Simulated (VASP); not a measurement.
Computed with PBEsol GGA, VASP's PBE PAW potentials (set 64) (plane waves; VASP).

The input files of a VASP run:

**POSCAR**
```
As
2.1003890
  0.0000000000   1.0000001625   1.0000001625
  1.0000001625   0.0000000000   1.0000001625
  1.0000001625   1.0000001625   0.0000000000
As
1
Cart
  0.0000000000   0.0000000000   0.0000000000
```

**KPOINTS**
```
k-points along high-symmetry lines
15
Line-mode
Reciprocal
  0.000000   0.000000   0.000000 ! GAMMA
  0.500000   0.000000   0.500000 ! X

  0.500000   0.000000   0.500000 ! X
  0.625000   0.250000   0.625000 ! U

  0.375000   0.375000   0.750000 ! K
  0.000000   0.000000   0.000000 ! GAMMA

  0.000000   0.000000   0.000000 ! GAMMA
  0.500000   0.500000   0.500000 ! L

  0.500000   0.500000   0.500000 ! L
  0.500000   0.250000   0.750000 ! W

  0.500000   0.250000   0.750000 ! W
  0.500000   0.000000   0.500000 ! X
```

INCAR:
```
ALGO=Normal
SYSTEM=As
PREC=Accurate
ISMEAR=0   ! Gaussian
EDIFF=1E-7   ! SCF stop (eV)
LREAL=F
LASPH=T
LCHARG=F
ICHARG=11   ! fixed density
NELM=100
ENCUT=400
LMAXMIX=4   ! l cut-off of mixed one-centre charges
GGA=PS   ! PBEsol
SIGMA=0.05   ! width (eV)
LORBIT=11
LWAVE=F
```

POTCAR, in this order: As (PBE.64 set). Program: vasp_std. Read from the step before: CHGCAR.

What VASP printed:

OSZICAR:
```
       N       E                     dE             d eps       ncg     rms          rms(c)
DAV:   1     0.182025888560E+01    0.18203E+01   -0.17992E+03  1092   0.496E+02
DAV:   2    -0.464469119453E+01   -0.64650E+01   -0.60307E+01  1494   0.597E+01
DAV:   3    -0.473462007658E+01   -0.89929E-01   -0.89314E-01  1194   0.716E+00
DAV:   4    -0.473472607766E+01   -0.10600E-03   -0.10600E-03  1512   0.269E-01
DAV:   5    -0.473472613991E+01   -0.62255E-07   -0.61791E-07  1176   0.581E-03
DAV:   6    -0.473472613980E+01    0.11485E-09   -0.76947E-10  1338   0.205E-04
   1 F= -.47347261E+01 E0= -.47335043E+01  d E =-.244373E-02
```

### OUTCAR
```
 val. band max:        7.2264349213   @ k =   0.5000   0.0179   0.5179

 cond. band min:       7.2768988926   @ k =   0.5000   0.0000   0.5000



 k-point     1 :       0.0000    0.0000    0.0000
  band No.  band energies     occupation
      1      -8.6727      2.00000
      2      12.7169      0.00000
      3      12.7169      0.00000
      4      12.7169      0.00000
      5      19.1982      0.00000
      6      19.1982      0.00000

 k-point     2 :       0.0357    0.0000    0.0357
  band No.  band energies     occupation
      1      -8.6316      2.00000
      2      12.5495      0.00000
      3      12.5633      0.00000
      4      12.5633      0.00000
      5      18.7832      0.00000
      6      19.4055      0.00000

 k-point     3 :       0.0714    0.0000    0.0714
  band No.  band energies     occupation
      1      -8.5086      2.00000
      2      12.0871      0.00000
      3      12.1553      0.00000
      4      12.1553      0.00000
      5      17.9802      0.00000
      6      19.9727      0.00000

 k-point     4 :       0.1071    0.0000    0.1071
  band No.  band energies     occupation
      1      -8.3038      2.00000
      2      11.4132      0.00000
      3      11.5979      0.00000
      4      11.5979      0.00000
      5      17.1308      0.00000
      6      20.7920      0.00000

 k-point     5 :       0.1429    0.0000    0.1429
  band No.  band energies     occupation
      1      -8.0178      2.00000
      2      10.6000      0.00000
      3      10.9787      0.00000
      4      10.9787      0.00000
      5      16.3200      0.00000
      6      19.3674      0.00000

 k-point     6 :       0.1786    0.0000    0.1786
  band No.  band energies     occupation
      1      -7.6513      2.00000
      2       9.6906      0.00000
      3      10.3531      0.00000
      4      10.3531      0.00000
      5      15.5725      0.00000
      6      17.8865      0.00000

...
```

The density is held fixed in this step, so its total energy and stress have no physical meaning.

The structure was generated: As was put into the fcc type (Fm-3m), which need not be its known phase. It was relaxed first. It is a metal: with five valence electrons per cell and no spin polarization, a band must be partly filled. The valence and conduction band edges that VASP prints are only the highest filled and lowest empty states among the sampled k-points, not the edges of a gap.
